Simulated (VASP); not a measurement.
Given:

```xyz
4
Lattice="2.1072 -5.7657 0.0000 2.1072 5.7657 0.0000 0.0000 0.0000 4.2020" Properties=species:S:1:pos:R:3 pbc="T T T"
Sn     2.1072     4.3477     1.0505
Sn     2.1072    -4.3477     3.1515
Se     2.1072     1.6270     1.0505
Se     2.1072    -1.6270     3.1515
```

All values below come from PBEsol GGA, VASP's PBE PAW potentials (set 64) (plane waves; VASP). Run with 400 eV cut-off, Gaussian smearing of 0.050 eV, potentials Sn_d Se.

Unless said otherwise, spin-orbit coupling is left out, though it shifts the bands of the heavy elements here.

Q: Give the energies of bands 13 to 23 at the high-symmetry points, in eV from the valence-band maximum.

A: 
| band | Γ | Y | C0 | Z | A0 | T | S | R |
|---|---|---|---|---|---|---|---|---|
| 13 | -5.92 | -7.17 | -8.40 | -7.27 | -6.66 | -7.95 | -8.23 | -6.53 |
| 14 | -5.56 | -5.08 | -6.85 | -7.27 | -6.66 | -7.95 | -7.16 | -6.53 |
| 15 | -5.05 | -3.68 | -3.38 | -3.70 | -5.33 | -1.96 | -2.90 | -5.13 |
| 16 | -3.64 | -3.12 | -1.85 | -3.70 | -5.33 | -1.96 | -2.73 | -5.13 |
| 17 | -3.17 | -2.48 | -1.83 | -1.78 | -3.43 | -1.57 | -1.98 | -4.11 |
| 18 | -2.52 | -1.84 | -1.69 | -1.78 | -3.43 | -1.57 | -1.63 | -4.11 |
| 19 | -1.74 | -1.80 | -1.05 | -0.17 | -1.85 | -1.03 | -0.47 | -1.72 |
| 20 | -0.62 | -0.70 | -0.01 | -0.17 | -1.85 | -1.03 | -0.22 | -1.72 |
| 21 | 3.40 | 0.25 | 0.89 | 0.75 | 2.52 | 1.60 | 1.10 | 2.39 |
| 22 | 3.81 | 3.56 | 0.90 | 0.75 | 2.52 | 1.60 | 1.15 | 2.39 |
| 23 | 4.17 | 3.58 | 1.61 | 1.45 | 4.87 | 2.12 | 1.33 | 5.17 |

The gap is indirect, 0.24 eV, from the valence maximum at Σ0-Γ at 0.29 to the conduction minimum at Y-C0 at 0.14.

The structure comes from a computed database's SnSe entry (Cmcm); how it stands against other phases isn't given here. It was relaxed first, which changed the volume by -7 %.
